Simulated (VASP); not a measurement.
Given:

```xyz
1
Lattice="-2.6400 2.6400 2.6400 2.6400 -2.6400 2.6400 2.6400 2.6400 -2.6400" Properties=species:S:1:pos:R:3 pbc="T T T"
K      0.0000     0.0000     0.0000
```

Level of theory: MS2 meta-GGA, VASP's PBE PAW potentials (set 64) (plane waves; VASP). Settings: 520 eV cut-off, 9×9×9 Γ-centred mesh, first-order Methfessel-Paxton smearing of 0.10 eV, potentials K_sv.

Problem. The ions, cell shape and volume are relaxed. Which structure does the run end with?

Solution. 
```xyz
1
Lattice="-2.6568 2.6568 2.6568 2.6568 -2.6568 2.6568 2.6568 2.6568 -2.6568" Properties=species:S:1:pos:R:3 pbc="T T T"
K      0.0000     0.0000     0.0000
```
Space group Im-3m (229), at a tolerance of 0.03 Å. The cell length is only loosely determined, since the energy hardly depends on volume here.

Problem. How do energy and volume change from the first to the last step?

Solution. The energy (σ→0) changes by -0.1 meV/atom and the volume by +1.9 %, in 4 ionic steps. Much of this volume change isn't significant: the last step takes the volume from 74.16 to 75.02 Å³ without lowering the energy, so the run stops on a flat stretch of the energy curve and not at a sharply located minimum.

```tsv
step	E(σ→0) (eV)	max force (eV/Å)	pressure (GPa)	volume (Å³)
1	-6.3745	0.000	0.03	73.60
2	-6.3745	0.000	0.04	73.74
3	-6.3746	0.000	0.03	74.16
4	-6.3746	0.000	0.01	75.02
```

The crystal is elemental potassium in the bcc structure. This run relaxes it. Symmetry was kept, so distortions that lower it aren't found.
